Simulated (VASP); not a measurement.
These are r2SCAN meta-GGA, VASP's PBE PAW potentials (set 64) (plane waves; VASP) values and carry that method's errors.

VASP ran on this input.

**INCAR**
```
! general
SYSTEM  = Sn
PREC    = Accurate
ENCUT   = 400
LREAL   = .FALSE.
LASPH   = .TRUE.

! electronic loop
EDIFF   = 1E-6
NELM    = 100
ALGO    = Normal
LMAXMIX = 4
LMIXTAU = .TRUE.

! smearing
ISMEAR  = 1
SIGMA   = 0.1

! functional
METAGGA = R2SCAN

! ions
IBRION  = 2
NSW     = 60
ISIF    = 3
EDIFFG  = -0.02

! output
LWAVE   = .FALSE.
LCHARG  = .FALSE.
```

**KPOINTS**
```
Automatic mesh
0
Gamma
7 7 4
0 0 0
```

POSCAR:
```
Sn
1
    4.6064062235     0.0000000000    -0.0000000000
   -2.3032031117     3.9892639255    -0.0000000000
    0.0000000000    -0.0000000000     7.5399606967
Sn
4
Direct
  0.3333330000   0.6666670000   0.0621108525
  0.6666670000   0.3333330000   0.5621108525
  0.6666670000   0.3333330000   0.9378891475
  0.3333330000   0.6666670000   0.4378891475
```

POTCAR, in this order: Sn_d (PBE.64 set). Program: vasp_std.

Output

OSZICAR:
```
...
DAV:   3    -0.104849961600E+03   -0.64172E+02   -0.63805E+02  1919   0.196E+02
DAV:   4    -0.107264020036E+03   -0.24141E+01   -0.24115E+01  1711   0.451E+01
DAV:   5    -0.107345098297E+03   -0.81078E-01   -0.81073E-01  2138   0.783E+00    0.680E+00
DAV:   6    -0.102273658711E+03    0.50714E+01   -0.20764E+00  1836   0.205E+01    0.325E+00
DAV:   7    -0.960157065611E+02    0.62580E+01   -0.89002E-01  1621   0.680E+00    0.864E-01
DAV:   8    -0.987905168644E+02   -0.27748E+01   -0.13616E+00  1603   0.766E+00    0.865E-01
DAV:   9    -0.987584382393E+02    0.32079E-01   -0.11574E-01  1655   0.230E+00    0.208E-01
DAV:  10    -0.988638106258E+02   -0.10537E+00   -0.76626E-02  1617   0.186E+00    0.204E-01
DAV:  11    -0.988802768409E+02   -0.16466E-01   -0.36346E-02  1601   0.128E+00    0.220E-01
DAV:  12    -0.988881178953E+02   -0.78411E-02   -0.25511E-03  1720   0.282E-01    0.190E-01
DAV:  13    -0.989028228803E+02   -0.14705E-01   -0.16744E-02  1588   0.856E-01    0.620E-02
DAV:  14    -0.989049991531E+02   -0.21763E-02   -0.22745E-03  1588   0.283E-01    0.494E-02
DAV:  15    -0.989049471956E+02    0.51958E-04   -0.84082E-05  1773   0.624E-02    0.481E-02
DAV:  16    -0.989051289246E+02   -0.18173E-03   -0.66994E-05  1617   0.726E-02    0.213E-02
DAV:  17    -0.989055767637E+02   -0.44784E-03   -0.22610E-04  1584   0.103E-01    0.617E-03
DAV:  18    -0.989056431180E+02   -0.66354E-04   -0.22517E-05  1260   0.295E-02    0.566E-03
DAV:  19    -0.989056587278E+02   -0.15610E-04   -0.77269E-06  1263   0.165E-02    0.201E-03
DAV:  20    -0.989056457026E+02    0.13025E-04   -0.36468E-06  1208   0.120E-02    0.199E-03
DAV:  21    -0.989056514005E+02   -0.56979E-05   -0.42112E-06  1202   0.108E-02    0.593E-04
DAV:  22    -0.989056451267E+02    0.62738E-05   -0.76661E-07  1022   0.709E-03    0.408E-04
DAV:  23    -0.989056454767E+02   -0.34994E-06   -0.69436E-08   796   0.289E-03
   1 F= -.98905645E+02 E0= -.98905676E+02  d E =-.989056E+02
       N       E                     dE             d eps       ncg     rms          rms(c)
DAV:   1    -0.994225793785E+02   -0.51693E+00   -0.12353E+01  1981   0.490E+01    0.389E+00
DAV:   2    -0.989919448730E+02    0.43063E+00   -0.73549E-01  1914   0.116E+01    0.175E+00
DAV:   3    -0.988725381605E+02    0.11941E+00   -0.37018E-01  1976   0.715E+00    0.379E-01
DAV:   4    -0.988919609136E+02   -0.19423E-01   -0.79453E-02  1584   0.158E+00    0.120E-01
DAV:   5    -0.989103728428E+02   -0.18412E-01   -0.82186E-03  1680   0.624E-01    0.909E-02
DAV:   6    -0.989114180263E+02   -0.10452E-02   -0.68450E-04  2167   0.182E-01    0.827E-02
DAV:   7    -0.989112331421E+02    0.18488E-03   -0.41874E-04  1591   0.195E-01    0.667E-02
DAV:   8    -0.989122440817E+02   -0.10109E-02   -0.16204E-03  1608   0.290E-01    0.664E-02
DAV:   9    -0.989125892122E+02   -0.34513E-03   -0.38547E-04  1584   0.154E-01    0.255E-02
DAV:  10    -0.989125898376E+02   -0.62544E-06   -0.68471E-06  1530   0.222E-02
   2 F= -.98912590E+02 E0= -.98912676E+02  d E =-.694436E-02
       N       E                     dE             d eps       ncg     rms          rms(c)
DAV:   1    -0.989615200673E+02   -0.48931E-01   -0.11019E+00  1964   0.140E+01    0.119E+00
DAV:   2    -0.989196767496E+02    0.41843E-01   -0.72340E-02  1912   0.358E+00    0.529E-01
DAV:   3    -0.989113967764E+02    0.82800E-02   -0.32448E-02  1976   0.212E+00    0.118E-01
DAV:   4    -0.989128575303E+02   -0.14608E-02   -0.67416E-03  1584   0.461E-01    0.354E-02
DAV:   5    -0.989141074043E+02   -0.12499E-02   -0.64508E-04  1736   0.163E-01    0.297E-02
DAV:   6    -0.989141828533E+02   -0.75449E-04   -0.49194E-05  2042   0.525E-02    0.244E-02
DAV:   7    -0.989140144601E+02    0.16839E-03   -0.18077E-04  1585   0.124E-01    0.158E-02
DAV:   8    -0.989142712451E+02   -0.25678E-03   -0.20400E-04  1584   0.130E-01    0.634E-03
DAV:   9    -0.989142861755E+02   -0.14930E-04   -0.24396E-05  1584   0.404E-02    0.293E-03
DAV:  10    -0.989142862822E+02   -0.10669E-06   -0.51242E-07  1045   0.540E-03
   3 F= -.98914286E+02 E0= -.98914350E+02  d E =-.864081E-02
       N       E                     dE             d eps       ncg     rms          rms(c)
DAV:   1    -0.989147160197E+02   -0.42984E-03   -0.10114E-02  1964   0.135E+00    0.115E-01
DAV:   2    -0.989143204706E+02    0.39555E-03   -0.66961E-04  1923   0.346E-01    0.510E-02
DAV:   3    -0.989142449618E+02    0.75509E-04   -0.30073E-04  1976   0.202E-01    0.113E-02
DAV:   4    -0.989142557215E+02   -0.10760E-04   -0.62561E-05  1584   0.463E-02    0.373E-03
DAV:   5    -0.989142759556E+02   -0.20234E-04   -0.69036E-06  1312   0.202E-02    0.267E-03
DAV:   6    -0.989142744818E+02    0.14738E-05   -0.10056E-06   992   0.108E-02    0.197E-03
DAV:   7    -0.989142776394E+02   -0.31575E-05   -0.40007E-06  1200   0.209E-02    0.218E-03
DAV:   8    -0.989142770622E+02    0.57715E-06   -0.25593E-06  1200   0.160E-02
   4 F= -.98914277E+02 E0= -.98914339E+02  d E =-.863159E-02
       N       E                     dE             d eps       ncg     rms          rms(c)
DAV:   1    -0.989143792045E+02   -0.10157E-03   -0.21365E-03  1964   0.622E-01    0.522E-02
DAV:   2    -0.989143034936E+02    0.75711E-04   -0.13686E-04  1920   0.157E-01    0.233E-02
DAV:   3    -0.989142848244E+02    0.18669E-04   -0.63024E-05  1976   0.934E-02    0.518E-03
DAV:   4    -0.989142852386E+02   -0.41423E-06   -0.13368E-05  1216   0.204E-02    0.146E-03
DAV:   5    -0.989142862661E+02   -0.10275E-05   -0.12553E-06  1014   0.917E-03    0.101E-03
DAV:   6    -0.989142868234E+02   -0.55728E-06   -0.25302E-07   792   0.531E-03
   5 F= -.98914287E+02 E0= -.98914349E+02  d E =-.864135E-02
       N       E                     dE             d eps       ncg     rms          rms(c)
DAV:   1    -0.989148426216E+02   -0.55636E-03   -0.37920E-02  1811   0.121E+00    0.126E-01
DAV:   2    -0.989146408526E+02    0.20177E-03   -0.23042E-03  2304   0.602E-01    0.739E-02
DAV:   3    -0.989144549842E+02    0.18587E-03   -0.35172E-04  2069   0.214E-01    0.221E-02
DAV:   4    -0.989144677105E+02   -0.12726E-04   -0.16236E-04  1877   0.984E-02    0.622E-03
DAV:   5    -0.989144702064E+02   -0.24959E-05   -0.30601E-05  1588   0.547E-02    0.457E-03
DAV:   6    -0.989144739385E+02   -0.37321E-05   -0.98185E-06  1525   0.234E-02    0.232E-03
DAV:   7    -0.989144725429E+02    0.13956E-05   -0.56651E-06  1434   0.193E-02    0.113E-03
DAV:   8    -0.989144777412E+02   -0.51982E-05   -0.11840E-06  1052   0.105E-02    0.426E-04
DAV:   9    -0.989144747662E+02    0.29749E-05   -0.43348E-07   930   0.586E-03    0.175E-04
DAV:  10    -0.989144771997E+02   -0.24334E-05   -0.12976E-07   792   0.353E-03    0.929E-05
DAV:  11    -0.989144766558E+02    0.54391E-06   -0.11887E-08   792   0.123E-03
   6 F= -.98914477E+02 E0= -.98914562E+02  d E =-.189832E-03
       N       E                     dE             d eps       ncg     rms          rms(c)
DAV:   1    -0.989170441147E+02   -0.25669E-02   -0.24458E-01  1819   0.306E+00    0.320E-01
DAV:   2    -0.989157020787E+02    0.13420E-02   -0.14836E-02  2320   0.152E+00    0.188E-01
DAV:   3    -0.989145288385E+02    0.11732E-02   -0.23145E-03  2095   0.542E-01    0.561E-02
DAV:   4    -0.989145751543E+02   -0.46316E-04   -0.10426E-03  1877   0.250E-01    0.158E-02
DAV:   5    -0.989146157782E+02   -0.40624E-04   -0.19195E-04  1588   0.139E-01    0.117E-02
DAV:   6    -0.989146165214E+02   -0.74317E-06   -0.52988E-05  1597   0.533E-02    0.601E-03
DAV:   7    -0.989146248233E+02   -0.83019E-05   -0.33682E-05  1586   0.470E-02    0.270E-03
DAV:   8    -0.989146433874E+02   -0.18564E-04   -0.98302E-06  1589   0.290E-02    0.110E-03
DAV:   9    -0.989146382600E+02    0.51274E-05   -0.33154E-06  1250   0.168E-02    0.426E-04
DAV:  10    -0.989146445015E+02   -0.62414E-05   -0.71850E-07  1028   0.828E-03    0.215E-04
DAV:  11    -0.989146438052E+02    0.69630E-06   -0.62261E-08   792   0.242E-03
   7 F= -.98914644E+02 E0= -.98914769E+02  d E =-.356982E-03
```

File OUTCAR:
```
------------------------ aborting loop because EDIFF is reached ----------------------------------------
  FORCE on cell =-STRESS in cart. coord.  units (eV):
  Direction    XX          YY          ZZ          XY          YZ          ZX
  --------------------------------------------------------------------------------------
  Total        0.0471247      0.0471247     -0.0447285      0.0000000      0.0000000     -0.0000000
  in kB        0.5343274      0.5343271     -0.5071577      0.0000000      0.0000000     -0.0000000
  external PRESSURE =       0.1871656 kB  Pullay stress =       0.0000000 kB
  volume of cell :      141.30
      direct lattice vectors                 reciprocal lattice vectors
     4.627511502  0.000000000  0.000000000     0.216098869  0.124764768  0.000000000
    -2.313755751  4.007541621  0.000000000    -0.000000000  0.249529536  0.000000000
     0.000000000 -0.000000000  7.619491287    -0.000000000 -0.000000000  0.131242358
 POSITION                                       TOTAL-FORCE (eV/Angst)
 -----------------------------------------------------------------------------------
     -0.00000      2.67170      0.47886        -0.000000     -0.000000      0.011409
      2.31376      1.33585      4.28860         0.000000     -0.000000      0.011409
      2.31376      1.33585      7.14063        -0.000000      0.000000     -0.011409
     -0.00000      2.67170      3.33089         0.000000     -0.000000     -0.011409
 -----------------------------------------------------------------------------------
    total drift:                               -0.000510      0.000001      0.000001
  FREE ENERGIE OF THE ION-ELECTRON SYSTEM (eV)
  ---------------------------------------------------
  free  energy   TOTEN  =       -98.9146438052 eV

  energy  without entropy=      -98.9150196221  energy(sigma->0) =      -98.91476908

 reached required accuracy - stopping structural energy minimisation
```
(Selected blocks of OUTCAR.)

File CONTCAR:
```
Sn
   1.00000000000000
     4.6275115023157651    0.0000000000002630    0.0000000000000000
    -2.3137557511074260    4.0075416210064132    0.0000000000000000
     0.0000000000000000   -0.0000000000000000    7.6194912866743456
  Sn
     4
Direct
     0.3333330000000032    0.6666669999999968    0.0628465904242201
     0.6666669999999968    0.3333330000000032    0.5628465904242200
     0.6666669999999968    0.3333330000000032    0.9371534095757800
     0.3333330000000032    0.6666669999999968    0.4371534095757799
```

**OUTCAR**
```
 val. band max:        5.1492564096   @ k =   0.0000   0.0000   0.0000

 cond. band min:       5.3069921493   @ k =   0.0000   0.0000   0.2500


 Fermi energy:         5.2267056506

 k-point     1 :       0.0000    0.0000    0.0000
  band No.  band energies     occupation
      1     -17.1558      2.00000
      2     -17.1557      2.00000
      3     -17.1026      2.00000
      4     -17.1020      2.00000
      5     -17.1020      2.00000
      6     -17.0815      2.00000
      7     -17.0530      2.00000
      8     -17.0530      2.00000
      9     -16.9797      2.00000
     10     -16.9797      2.00000
     11     -16.8050      2.00000
     12     -16.8050      2.00000
     13     -16.7837      2.00000
     14     -16.7569      2.00000
     15     -16.7549      2.00000
     16     -16.7548      2.00000
     17     -16.7305      2.00000
     18     -16.7305      2.00000
     19     -16.6873      2.00000
     20     -16.6873      2.00000
     21      -5.6814      2.00000
     22      -4.0456      2.00000
     23      -1.2287      2.00000
     24       3.9897      2.00000
     25       3.9897      2.00000
     26       4.7016      2.00000
     27       5.1435      1.99572
     28       5.1493      1.96646
     29       5.3478     -0.07085
     30       5.3478     -0.07085
     31       7.2826      0.00000
     32       7.2827      0.00000
     33       7.6608      0.00000

 k-point     2 :       0.1429    0.0000    0.0000
  band No.  band energies     occupation
      1     -17.1707      2.00000
      2     -17.1609      2.00000
      3     -17.1162      2.00000
      4     -17.1111      2.00000
      5     -17.1006      2.00000
      6     -17.0615      2.00000
      7     -17.0394      2.00000
      8     -17.0271      2.00000
      9     -16.9657      2.00000
     10     -16.9608      2.00000
     11     -16.8277      2.00000
     12     -16.8274      2.00000
     13     -16.8149      2.00000
     14     -16.7703      2.00000
     15     -16.7507      2.00000
...
```

Unless said otherwise, spin-orbit coupling is left out, though it shifts the bands of the heavy elements here. The band edges are those on the 7 × 7 × 4 mesh only: between its points the gap can be smaller or closed, so they don't show that this phase is a semiconductor.

The structure was generated: Sn was put into the lonsdaleite type (P6_3/mmc), which need not be its known phase. This run relaxes it. Symmetry was kept, so distortions that lower it aren't found. The start is the result of an earlier pass.
